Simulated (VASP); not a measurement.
Level of theory: PBE GGA, VASP's PBE PAW potentials (set 64) (plane waves; VASP).

The input files of a VASP run:

INCAR:
```
SYSTEM = MnO2
PREC = Accurate; ENCUT = 400; LREAL = .FALSE.
LASPH = .TRUE.
EDIFF = 1E-6; NELM = 100; ALGO = Normal
LMAXMIX = 4
ISMEAR = 0; SIGMA = 0.272
GGA = PE
ISPIN = 2
ISIF = 2
LWAVE = .FALSE.; LCHARG = .FALSE.; LORBIT = 11
```

File KPOINTS:
```
Automatic mesh
0
Gamma
5 5 7
0 0 0
```

POSCAR:
```
MnO2
1
    4.4444240000     0.0000000000     0.0000000000
    0.0000000000     4.4444240000     0.0000000000
    0.0000000000     0.0000000000     2.8957510000
Mn O
2 4
Direct
  0.0000000000   0.0000000000   0.0000000000
  0.5000000000   0.5000000000   0.5000000000
  0.3049200000   0.3049200000   0.0000000000
  0.6950800000   0.6950800000   0.0000000000
  0.1950800000   0.8049200000   0.5000000000
  0.8049200000   0.1950800000   0.5000000000
```

POTCAR, in this order: Mn_pv O (PBE.64 set). Program: vasp_std. The INCAR's line for the spin-polarised start is left out here.

Output of the run:

**OSZICAR**
```
       N       E                     dE             d eps       ncg     rms          rms(c)
DAV:   1     0.560352084871E+03    0.56035E+03   -0.24485E+04  3416   0.149E+03
DAV:   2    -0.129331056689E+02   -0.57329E+03   -0.52436E+03  3656   0.460E+02
DAV:   3    -0.631591688546E+02   -0.50226E+02   -0.49571E+02  3434   0.151E+02
DAV:   4    -0.640359086607E+02   -0.87674E+00   -0.87469E+00  3460   0.212E+01
DAV:   5    -0.640474146568E+02   -0.11506E-01   -0.11501E-01  3504   0.253E+00    0.434E+01
DAV:   6    -0.599893593116E+02    0.40581E+01   -0.11280E+02  3758   0.103E+02    0.567E+01
DAV:   7    -0.503351004436E+02    0.96543E+01   -0.70411E+01  3420   0.108E+02    0.212E+01
DAV:   8    -0.486050453976E+02    0.17301E+01   -0.71735E+00  3382   0.225E+01    0.103E+01
DAV:   9    -0.477951130622E+02    0.80993E+00   -0.16202E+00  4162   0.152E+01    0.361E+00
DAV:  10    -0.478131757973E+02   -0.18063E-01   -0.32372E-01  3428   0.379E+00    0.208E+00
DAV:  11    -0.478079577683E+02    0.52180E-02   -0.40378E-02  3426   0.198E+00    0.101E+00
DAV:  12    -0.478068373311E+02    0.11204E-02   -0.77670E-03  3470   0.855E-01    0.482E-01
DAV:  13    -0.478059005249E+02    0.93681E-03   -0.10252E-03  3868   0.414E-01    0.214E-01
DAV:  14    -0.478056921686E+02    0.20836E-03   -0.76602E-04  3426   0.348E-01    0.388E-02
DAV:  15    -0.478057205056E+02   -0.28337E-04   -0.12614E-04  3554   0.885E-02    0.335E-02
DAV:  16    -0.478057191824E+02    0.13232E-05   -0.12904E-05  3210   0.337E-02    0.204E-02
DAV:  17    -0.478057181301E+02    0.10523E-05   -0.38986E-06  2300   0.240E-02    0.427E-03
DAV:  18    -0.478057181511E+02   -0.21027E-07   -0.16788E-06  2020   0.101E-02
   1 F= -.47805718E+02 E0= -.47785454E+02  d E =-.405282E-01  mag=     5.9648
```

### OUTCAR
```
------------------------ aborting loop because EDIFF is reached ----------------------------------------
  FORCE on cell =-STRESS in cart. coord.  units (eV):
  Direction    XX          YY          ZZ          XY          YZ          ZX
  --------------------------------------------------------------------------------------
  Total       -2.5425048     -2.5425048     -3.1424463      0.0000000      0.0000000      0.0000000
  in kB      -71.2164263    -71.2164263    -88.0209922      0.0000000      0.0000000      0.0000000
  external PRESSURE =     -76.8179483 kB  Pullay stress =       0.0000000 kB
  volume of cell :       57.20
      direct lattice vectors                 reciprocal lattice vectors
     4.444424000  0.000000000  0.000000000     0.225001035  0.000000000  0.000000000
     0.000000000  4.444424000  0.000000000     0.000000000  0.225001035  0.000000000
     0.000000000  0.000000000  2.895751000     0.000000000  0.000000000  0.345333559
 POSITION                                       TOTAL-FORCE (eV/Angst)
 -----------------------------------------------------------------------------------
      0.00000      0.00000      0.00000         0.000000      0.000000      0.000000
      2.22221      2.22221      1.44788         0.000000      0.000000      0.000000
      1.35519      1.35519      0.00000         0.065145      0.065145      0.000000
      3.08923      3.08923      0.00000        -0.065145     -0.065145     -0.000000
      0.86702      3.57741      1.44788        -0.065145      0.065145      0.000000
      3.57741      0.86702      1.44788         0.065145     -0.065145     -0.000000
 -----------------------------------------------------------------------------------
    total drift:                                0.000000      0.000000     -0.000000
  FREE ENERGIE OF THE ION-ELECTRON SYSTEM (eV)
  ---------------------------------------------------
  free  energy   TOTEN  =       -47.8057181511 eV

  energy  without entropy=      -47.7651899122  energy(sigma->0) =      -47.78545403

 total charge

# of ion       s       p       d       tot
------------------------------------------
    1        0.342   6.442   4.869  11.652
    2        0.342   6.442   4.869  11.652
    3        1.594   3.461   0.000   5.055
    4        1.594   3.461   0.000   5.055
    5        1.594   3.461   0.000   5.055
    6        1.594   3.461   0.000   5.055
--------------------------------------------------
tot          7.060  26.728   9.737  43.525

 magnetization (x)

# of ion       s       p       d       tot
------------------------------------------
    1        0.018   0.028   2.674   2.720
    2        0.018   0.028   2.674   2.720
    3        0.001   0.078   0.000   0.079
    4        0.001   0.078   0.000   0.079
    5        0.001   0.078   0.000   0.079
    6        0.001   0.078   0.000   0.079
--------------------------------------------------
tot          0.041   0.367   5.348   5.755
```
(Selected blocks of OUTCAR.)

**OUTCAR**
```
 val. band max:        4.9634476975   @ k =   0.4000   0.4000   0.0000

 cond. band min:       5.1726952749   @ k =   0.0000   0.0000   0.1429


 Fermi energy:         5.1078530086

 spin component 1

 k-point     1 :       0.0000    0.0000    0.0000
  band No.  band energies     occupation
      1     -45.7145      1.00000
      2     -45.7080      1.00000
      3     -45.6411      1.00000
      4     -45.6411      1.00000
      5     -45.5681      1.00000
      6     -45.5681      1.00000
      7     -14.7671      1.00000
      8     -12.9978      1.00000
      9     -12.6321      1.00000
     10     -12.6321      1.00000
     11      -2.7841      1.00000
     12      -2.1283      1.00000
     13      -1.4596      1.00000
     14      -0.6649      1.00000
     15      -0.6649      1.00000
     16       1.0821      1.00000
     17       1.0821      1.00000
     18       1.6327      1.00000
     19       2.2555      1.00000
     20       2.3815      1.00000
     21       2.5013      1.00000
     22       2.5013      1.00000
     23       2.6643      1.00000
     24       3.4155      1.00000
     25       3.8701      1.00000
     26       3.8701      1.00000
     27       4.4077      0.99986
     28       4.7919      0.94981
     29       4.8600      0.90120
     30       7.6750      0.00000
     31       7.6750      0.00000
     32       8.3632      0.00000
     33      12.4764      0.00000
     34      15.9493      0.00000

 k-point     2 :       0.2000    0.0000    0.0000
  band No.  band energies     occupation
      1     -45.7140      1.00000
      2     -45.7087      1.00000
      3     -45.6407      1.00000
      4     -45.6404      1.00000
      5     -45.5687      1.00000
      6     -45.5685      1.00000
      7     -14.6213      1.00000
      8     -13.1761      1.00000
      9     -12.6624      1.00000
     10     -12.6403      1.00000
     11      -2.5179      1.00000
     12      -2.0124      1.00000
...
```

At this cut-off the stress carries a Pulay error, which pulls relaxed volumes low. The run has a spin-polarised start. Other spin orders were not tried in this run.

The structure comes from a computed database's MnO2 entry; how it stands against other phases isn't given here. The cell was not relaxed at this level. This ferromagnetic state is a metal: the number of filled bands differs between k-points. The printed band maximum and minimum are only the mesh levels nearest the Fermi energy, and their distance is no band gap. The k-mesh is coarse (spacing up to 0.31 per Å, 2π included), so the numbers may not be converged in it.
